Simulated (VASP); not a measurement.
All values below come from PBE GGA, VASP's PBE PAW potentials (set 64) (plane waves; VASP).

VASP ran on this input.

KPOINTS:
```
k-points along high-symmetry lines
15
Line-mode
Reciprocal
  0.000000   0.000000   0.000000 ! GAMMA
 -0.500000  -0.500000   0.000000 ! X

 -0.500000  -0.500000   0.000000 ! X
 -0.375000  -0.375000   0.250000 ! U

 -0.375000   0.000000   0.375000 ! K
  0.000000   0.000000   0.000000 ! GAMMA

  0.000000   0.000000   0.000000 ! GAMMA
  0.000000   0.000000   0.500000 ! L

  0.000000   0.000000   0.500000 ! L
 -0.500000  -0.250000   0.250000 ! W

 -0.500000  -0.250000   0.250000 ! W
 -0.500000  -0.500000   0.000000 ! X
```

### INCAR
```
SYSTEM = SnO
PREC = Accurate
ENCUT = 520
EDIFF = 1E-7
NELM = 100
ALGO = Normal
LREAL = .FALSE.
LASPH = .TRUE.
ISMEAR = 0
SIGMA = 0.05
GGA = PE
LMAXMIX = 4
LWAVE = .FALSE.
LCHARG = .FALSE.
LORBIT = 11
ICHARG = 11
```

POSCAR:
```
SnO
1
    0.0000000000     2.7387857422     2.7387857422
    2.7387857422     0.0000000000     2.7387857422
    2.7387857422     2.7387857422     0.0000000000
Sn O
1 1
Direct
  0.0000000000   0.0000000000   0.0000000000
  0.2500000000   0.2500000000   0.2500000000
```

POTCAR, in this order: Sn_d O (PBE.64 set). Program: vasp_std. Read from the step before: CHGCAR.

Output

**OSZICAR**
```
       N       E                     dE             d eps       ncg     rms          rms(c)
DAV:   1     0.147410476082E+03    0.14741E+03   -0.10729E+04  2550   0.199E+03
DAV:   2     0.432673220793E+01   -0.14308E+03   -0.13923E+03  2904   0.439E+02
DAV:   3    -0.988470337875E+01   -0.14211E+02   -0.14116E+02  2898   0.120E+02
DAV:   4    -0.102331979096E+02   -0.34849E+00   -0.34810E+00  2772   0.217E+01
DAV:   5    -0.102445332402E+02   -0.11335E-01   -0.11335E-01  3310   0.370E+00
DAV:   6    -0.102449312759E+02   -0.39804E-03   -0.39804E-03  3182   0.562E-01
DAV:   7    -0.102449394467E+02   -0.81708E-05   -0.81707E-05  3402   0.722E-02
DAV:   8    -0.102449395579E+02   -0.11118E-06   -0.11098E-06  2960   0.805E-03
DAV:   9    -0.102449395595E+02   -0.15984E-08   -0.10428E-08  1662   0.103E-03
   1 F= -.10244940E+02 E0= -.10243289E+02  d E =-.330062E-02
```

**OUTCAR**
```
 val. band max:        5.5895746135   @ k =  -0.4554  -0.4554   0.0893

 cond. band min:       5.6099407070   @ k =  -0.5000  -0.3929   0.1071



 k-point     1 :       0.0000    0.0000    0.0000
  band No.  band energies     occupation
      1     -15.9795      2.00000
      2     -15.9795      2.00000
      3     -15.9795      2.00000
      4     -15.9416      2.00000
      5     -15.9416      2.00000
      6     -12.9534      2.00000
      7      -0.5358      2.00000
      8       2.2503      2.00000
      9       2.2503      2.00000
     10       2.2503      2.00000
     11      10.1121      0.00000
     12      10.1121      0.00000
     13      10.1121      0.00000
     14      14.5569      0.00000

 k-point     2 :      -0.0357   -0.0357    0.0000
  band No.  band energies     occupation
      1     -15.9818      2.00000
      2     -15.9789      2.00000
      3     -15.9789      2.00000
      4     -15.9419      2.00000
      5     -15.9414      2.00000
      6     -12.9451      2.00000
      7      -0.5678      2.00000
      8       2.2344      2.00000
      9       2.2344      2.00000
     10       2.2977      2.00000
     11      10.0031      0.00000
     12      10.1179      0.00000
     13      10.1179      0.00000
     14      14.6946      0.00000

 k-point     3 :      -0.0714   -0.0714    0.0000
  band No.  band energies     occupation
      1     -15.9882      2.00000
      2     -15.9768      2.00000
      3     -15.9768      2.00000
      4     -15.9427      2.00000
      5     -15.9407      2.00000
      6     -12.9197      2.00000
      7      -0.6566      2.00000
      8       2.1876      2.00000
      9       2.1876      2.00000
     10       2.4322      2.00000
     11       9.7123      0.00000
     12      10.1355      0.00000
     13      10.1355      0.00000
     14      15.0637      0.00000

 k-point     4 :      -0.1071   -0.1071    0.0000
  band No.  band energies     occupation
      1     -15.9985      2.00000
...
```

The density is held fixed in this step, so its total energy and stress have no physical meaning. The bands make this cell a metal in PBE: the "val. band max" and "cond. band min" in the log are only the highest filled and lowest empty levels among the sampled k-points, and their small difference is no band gap. Unless said otherwise, spin-orbit coupling is left out, though it shifts the bands of the heavy elements here.

The structure was generated: SnO was put into the zinc blende type (F-43m), which need not be its known phase. It was relaxed first, which changed the volume by +55 %.
